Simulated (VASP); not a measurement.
# AlGaBi2 (P-4m2) in VASP: single point with HSE06

Aim: the single point of AlGaBi2 with HSE06.

All numbers are computed with VASP 6.6.1; they aren't measurements. Logs are shortened: lines on timing, memory, paths and dates and some standing lists are left out, and cuts for length are marked.

### 1 The cell of the first run

Symmetry: P-4m2, No. 115, tetragonal system. The conventional cell has a = 4.513 Å, b = 4.513 Å, c = 6.335 Å, α = 90.00°, β = 90.00°, γ = 90.00°. Al (site symmetry -4m2) has 4 Bi at 2.76 Å within 3.6 Å. Within 3.6 Å of Bi (site symmetry 2mm) lie 2 Ga at 2.76 Å and 2 Al at 2.76 Å. Within 3.6 Å of Ga (site symmetry -4m2) lie 4 Bi at 2.76 Å.

### 2 Single point, HSE06

POSCAR reads:

```
AlGaBi2
1.0
    4.5130458958      0.0000000000      0.0000000000
    0.0000000000      4.5130458958      0.0000000000
    0.0000000000      0.0000000000      6.3353473207
Al Bi Ga
1 2 1
Direct
    0.0000000000      0.0000000000      0.0000000000
    0.0000000000      0.5000000000      0.2504188307
    0.5000000000      0.0000000000      0.7495811693
    0.5000000000      0.5000000000      0.5000000000
```

INCAR.step1 reads:

```
SYSTEM = AlGaBi2
ALGO = Normal
EDIFF = 1E-5
ENCUT = 520
GGA = PE
ISIF = 2
ISMEAR = -1
KPAR = 4
LASPH = .True.
LCHARG = .False.
LREAL = .False.
LWAVE = .True.
NBANDS = 31
NELM = 80
PREC = Accurate
SIGMA = 0.02
```

INCAR.step2 reads:

```
SYSTEM = AlGaBi2
ALGO = Normal
EDIFF = 1E-6
ENCUT = 520
GGA = PE
HFSCREEN = 0.2079
ISIF = 2
ISMEAR = -1
ISTART = 1
KPAR = 4
LASPH = .True.
LCHARG = .False.
LHFCALC = .True.
LREAL = .False.
LWAVE = .False.
NBANDS = 31
NELM = 80
PREC = Accurate
PRECFOCK = Normal
SIGMA = 0.02
```

KPOINTS reads:

```
k-points
0
Gamma
  4 4 4
  0 0 0
```

Potentials or basis: VASP PAW PBE potentials, release 64 (Al, Bi_d, Ga_d).

Launch:

```bash
$ cat potpaw_PBE.64/Al/POTCAR potpaw_PBE.64/Bi_d/POTCAR potpaw_PBE.64/Ga_d/POTCAR > POTCAR
$ cp INCAR.step1 INCAR
$ mpirun -np 4 vasp_std > vasp.out
$ cp INCAR.step2 INCAR
$ mpirun -np 4 vasp_std > vasp.out
```

OUTCAR:

```text
SYSTEM = AlGaBi2
   EDIFF = 1E-6
   ENCUT = 520
   GGA = PE
   HFSCREEN = 0.2079
   ISIF = 2
   ISMEAR = -1
   ISTART = 1
   LASPH = .True.
   LHFCALC = .True.
   LREAL = .False.
   NELM = 80
   PREC = Accurate
   PRECFOCK = Normal

 ion  position               nearest neighbor table
   1  0.000  0.000  0.000-   2 2.76   3 2.76   2 2.76   3 2.76
   2  0.000  0.500  0.250-   4 2.76   4 2.76   1 2.76   1 2.76
   3  0.500  0.000  0.750-   4 2.76   4 2.76   1 2.76   1 2.76
   4  0.500  0.500  0.500-   2 2.76   3 2.76   3 2.76   2 2.76

  LATTYP: Found a simple tetragonal cell.
 ALAT       =     4.5130458958
 C/A-ratio  =     1.4037852632

  Lattice vectors:

 A1 = (   4.5130458958,   0.0000000000,   0.0000000000)
 A2 = (   0.0000000000,   4.5130458958,   0.0000000000)
 A3 = (   0.0000000000,   0.0000000000,   6.3353473207)

Analysis of symmetry for initial positions (statically):
=====================================================================
 Subroutine PRICEL returns:
 Original cell was already a primitive cell.

 Routine SETGRP: Setting up the symmetry group for a
 simple tetragonal supercell.

 Subroutine GETGRP returns: Found  8 space group operations
 (whereof  8 operations were pure point group operations)
 out of a pool of 16 trial point group operations.

The static configuration has the point symmetry D_2d.

Analysis of symmetry for dynamics (positions and initial velocities):
=====================================================================
 Subroutine PRICEL returns:
 Original cell was already a primitive cell.

 Routine SETGRP: Setting up the symmetry group for a
 simple tetragonal supercell.

 Subroutine GETGRP returns: Found  8 space group operations
 (whereof  8 operations were pure point group operations)
 out of a pool of 16 trial point group operations.

The dynamic configuration has the point symmetry D_2d.

 Subroutine INISYM returns: Found  8 space group operations
 (whereof  8 operations are pure point group operations),
 and found     1 'primitive' translations

----------------------------------------------------------------------------------------

                                     Primitive cell

  volume of cell :     129.0357

  direct lattice vectors                    reciprocal lattice vectors
     4.513045896  0.000000000  0.000000000     0.221579843  0.000000000  0.000000000
     0.000000000  4.513045896  0.000000000     0.000000000  0.221579843  0.000000000
     0.000000000  0.000000000  6.335347321     0.000000000  0.000000000  0.157844543

  length of vectors
     4.513045896  4.513045896  6.335347321     0.221579843  0.221579843  0.157844543

  position of ions in fractional coordinates (direct lattice)
     0.000000000  0.000000000  0.000000000
     0.000000000  0.500000000  0.250418831
     0.500000000  0.000000000  0.749581169
     0.500000000  0.500000000  0.500000000

  ion indices of the primitive-cell ions
   primitive index   ion index
                 1           1
                 2           2
                 3           3
                 4           4

----------------------------------------------------------------------------------------

 KPOINTS: k-points

Automatic generation of k-mesh.
 Grid dimensions read from file:
 generate k-points for:    4    4    4

 Generating k-lattice:

  Cartesian coordinates                     Fractional coordinates (reciprocal lattice)
     0.055394961  0.000000000  0.000000000     0.250000000  0.000000000  0.000000000
     0.000000000  0.055394961  0.000000000     0.000000000  0.250000000  0.000000000
     0.000000000  0.000000000  0.039461136     0.000000000  0.000000000  0.250000000

  Length of vectors
     0.055394961  0.055394961  0.039461136

  Shift w.r.t. Gamma in fractional coordinates (k-lattice)
     0.000000000  0.000000000  0.000000000

 Subroutine IBZKPT returns following result:
 ===========================================

 Found     18 irreducible k-points:

 Following reciprocal coordinates:
            Coordinates               Weight
  0.000000  0.000000  0.000000      1.000000
  0.250000  0.000000  0.000000      4.000000
  0.500000  0.000000  0.000000      2.000000
  0.250000  0.250000  0.000000      4.000000
  0.500000  0.250000  0.000000      4.000000
  0.500000  0.500000  0.000000      1.000000
[... 10 lines left out ...]
  0.500000  0.250000  0.500000      4.000000
  0.500000  0.500000  0.500000      1.000000
   k-points           NKPTS =     18   k-points in BZ     NKDIM =     64   number of bands    NBANDS=     31
   number of dos      NEDOS =    301   number of ions     NIONS =      4
   total plane-waves  NPLWV =  62208
   dimension x,y,z NGX =    36 NGY =   36 NGZ =   48
   dimension x,y,z NGXF=    72 NGYF=   72 NGZF=   96
   ions per type =               1   2   1
   NGX,Y,Z   is equivalent  to a cutoff of  13.26, 13.26, 12.60 a.u.
   NGXF,Y,Z  is equivalent  to a cutoff of  26.52, 26.52, 25.19 a.u.
 SYSTEM =  AlGaBi2
   PREC   = accura    normal or accurate (medium, high low for compatibility)
   ISTART =      1    job   : 0-new  1-cont  2-samecut
   ICHARG =      0    charge: 1-file 2-atom 10-const
   ISPIN  =      1    spin polarized calculation?
   LNONCOLLINEAR =      F non collinear calculations
   LSORBIT =      F    spin-orbit coupling
   LASPH  =      T    aspherical Exc in radial PAW
   ENCUT  =  520.0 eV  38.22 Ry    6.18 a.u.   8.39  8.39 11.78*2*pi/ulx,y,z
   NELM   =     80;   NELMIN=  2; NELMDL=  0     # of ELM steps
   EDIFF  = 0.1E-05   stopping-criterion for ELM
   LREAL  =      F    real-space projection
   EDIFFG = 0.1E-04   stopping-criterion for IOM
   NSW    =      0    number of steps for IOM
   IBRION =     -1    ionic relax: 0-MD 1-quasi-New 2-CG
   NFREE  =      0    steps in history (QN), initial steepest desc. (CG)
   ISIF   =      2    stress and relaxation
   ISYM   =      3    0-nonsym 1-usesym 2-fastsym
   POTIM  = 0.5000    time-step for ionic-motion
   TEBEG  =    0.0;   TEEND  =   0.0 temperature during run
   PSTRESS=    0.0 pullay stress
   NELECT =      46.0000    total number of electrons
   NUPDOWN=      -1.0000    fix difference up-down
   EMIN   =  10.00;   EMAX   =-10.00  energy-range for DOS
   EFERMI =   0.00;   METHOD = LEGACY
   ISMEAR =    -1;   SIGMA  =   0.02  broadening in eV -4-tet -1-fermi 0-gaus
   EFERMI_NEDOS =   21; number of points for ismear=-14 and -15
   IALGO  =     38    algorithm
   IMIX   =      1    mixing-type and parameters
     AMIX     =   0.40;   BMIX     =  1.00
     AMIX_MAG =   1.60;   BMIX_MAG =  1.00
  volume/ion in A,a.u.               =      32.26       217.69
  Fermi-wavevector in a.u.,A,eV,Ry     =   1.160800  2.193594 18.333266  1.347457
  Thomas-Fermi vector in A             =   2.297379
   LORBIT       =      0    0 simple, 1 ext, 2 COOP (PROOUT), +10 PAW based schemes
   GGA     = PE    functional components
   LHFCALC =     T    Hartree Fock is set to
   PRECFOCK=normal    Normal, Fast or Accurate (Low or Medium for compatibility)
   ENCUT4O =  -1.0   cutoff for four orbital integrals eV
   NKREDX  =     1    reduce k-point grid by
   NKREDY  =     1    reduce k-point grid by
   NKREDZ  =     1    reduce k-point grid by
   AEXX    =    0.2500 exact exchange contribution
   HFSCREEN=    0.2079 screening length (either q_TF or 0.3 A-1)
   HFSCREENC=   0.2079 screening length for correlation (either q_TF or 0.3 A-1)
   ENCUTFOCK=  -1.0 apply spherical cutoff to Coloumb kernel
   IVDW    =     0    specifies the selected vdW correction
   LEPSILON=     F    determine dielectric tensor
   LRPA    =     F    only Hartree local field effects (RPA)
 non-spin polarized calculation
  energy-cutoff  :      520.00
  volume of cell :      129.04
 maximum number of plane-waves:      3515
 NGX is ok and might be reduce to    36
  NGX = 28; NGY = 28; NGZ = 36

 number of electron      46.0000008 magnetization

 Free energy of the ion-electron system (eV)
  ---------------------------------------------------
  ext. energy  EPLUGINS =         0.00000000
  ---------------------------------------------------
  free energy    TOTEN  =       -16.60769447 eV

  energy without entropy =      -16.60700190  energy(sigma->0) =      -16.60734819

 E-fermi :   4.2938     XC(G=0):  -7.3285

 val. band max:        4.2481848852   @ k =   0.0000   0.0000   0.0000
 cond. band min:       4.3236751313   @ k =   0.0000   0.0000   0.0000
 fundamental gap:      0.0754902461
 Fermi energy:         4.2938203235

 k-point     1 :       0.0000    0.0000    0.0000
  band No.  band energies     occupation
      1     -20.0237      2.00000
      2     -20.0237      2.00000
      3     -20.0202      2.00000
      4     -20.0117      2.00000
      5     -19.9988      2.00000
      6     -19.9988      2.00000
[... 23 lines left out ...]
     30      10.2434      0.00000
     31      13.0581      0.00000

 k-point     2 :       0.2500    0.0000    0.0000
  band No.  band energies     occupation
      1     -20.0245      2.00000
      2     -20.0221      2.00000
      3     -20.0152      2.00000
      4     -20.0084      2.00000
      5     -20.0020      2.00000
      6     -20.0004      2.00000
[... 23 lines left out ...]
     30      11.1077      0.00000
     31      11.3085      0.00000

 k-point     3 :       0.5000    0.0000    0.0000
  band No.  band energies     occupation
      1     -20.0251      2.00000
      2     -20.0203      2.00000
      3     -20.0103      2.00000
      4     -20.0082      2.00000
      5     -20.0027      2.00000
      6     -20.0022      2.00000
[... 23 lines left out ...]
     30       9.6550      0.00000
     31       9.8759      0.00000

 k-point     4 :       0.2500    0.2500    0.0000
  band No.  band energies     occupation
      1     -20.0295      2.00000
      2     -20.0174      2.00000
      3     -20.0124      2.00000
      4     -20.0069      2.00000
      5     -20.0050      2.00000
      6     -19.9966      2.00000
[... 431 lines left out ...]
     30       9.6651      0.00000
     31       9.7735      0.00000

 k-point    17 :       0.5000    0.2500    0.5000
  band No.  band energies     occupation
      1     -20.0261      2.00000
      2     -20.0216      2.00000
      3     -20.0101      2.00000
      4     -20.0045      2.00000
      5     -20.0035      2.00000
      6     -19.9992      2.00000
[... 23 lines left out ...]
     30      10.9402      0.00000
     31      11.1983      0.00000

 k-point    18 :       0.5000    0.5000    0.5000
  band No.  band energies     occupation
      1     -20.0273      2.00000
      2     -20.0219      2.00000
      3     -20.0104      2.00000
      4     -20.0027      2.00000
      5     -19.9984      2.00000
      6     -19.9984      2.00000
[... 23 lines left out ...]
     30       9.3933      0.00000
     31       9.7954      0.00000

------------------------ aborting loop because EDIFF is reached ----------------------------------------

  FORCE on cell =-STRESS in cart. coord.  units (eV):
  Direction    XX          YY          ZZ          XY          YZ          ZX
  --------------------------------------------------------------------------------------
  -------------------------------------------------------------------------------------
  Total        0.1754946      0.1754946     -0.4672803      0.0000000      0.0000000     -0.0000000
  in kB        2.1790364      2.1790364     -5.8020053      0.0000000      0.0000000     -0.0000000
  external PRESSURE =      -0.4813108 kB  Pullay stress =       0.0000000 kB

 VOLUME and BASIS-vectors are now :
 -----------------------------------------------------------------------------
  energy-cutoff  :      520.00
  volume of cell :      129.04
      direct lattice vectors                 reciprocal lattice vectors
     4.513045896  0.000000000  0.000000000     0.221579843  0.000000000  0.000000000
     0.000000000  4.513045896  0.000000000     0.000000000  0.221579843  0.000000000
     0.000000000  0.000000000  6.335347321     0.000000000  0.000000000  0.157844543

 POSITION                                       TOTAL-FORCE (eV/Angst)
 -----------------------------------------------------------------------------------
      0.00000      0.00000      0.00000        -0.000000     -0.000000      0.000000
      0.00000      2.25652      1.58649         0.000000     -0.000000     -0.026745
      2.25652      0.00000      4.74886        -0.000000      0.000000      0.026745
      2.25652      2.25652      3.16767        -0.000000     -0.000000      0.000000
 -----------------------------------------------------------------------------------
    total drift:                               -0.000075     -0.000035      0.000044

  FREE ENERGIE OF THE ION-ELECTRON SYSTEM (eV)
  ---------------------------------------------------
  free  energy   TOTEN  =       -16.6076944708 eV

  energy  without entropy=      -16.6070019001  energy(sigma->0) =      -16.60734819
```

It took 62 min on 4 MPI ranks of Intel Xeon Platinum 8488C (Sapphire Rapids), shared host; peak memory 0.44 GiB.

What came out:

```yaml
Free_energy: -16.6077 eV
Pressure: 0.0 GPa
Largest_force: 0.027 eV/Å
```

Forces in eV/Å, atoms in the order of the input:
```
Al   0.000  0.000  0.000
Bi   0.000  0.000 -0.027
Bi   0.000  0.000  0.027
Ga   0.000  0.000  0.000
```

Stress tensor (GPa, compression positive):
```
 0.22  0.00  0.00
 0.00  0.22  0.00
 0.00  0.00 -0.58
```

Caveat: the PAW data sets were made with another functional, which shifts forces and pressure a little; spin-orbit coupling is left out, which moves the levels of the heavy elements.
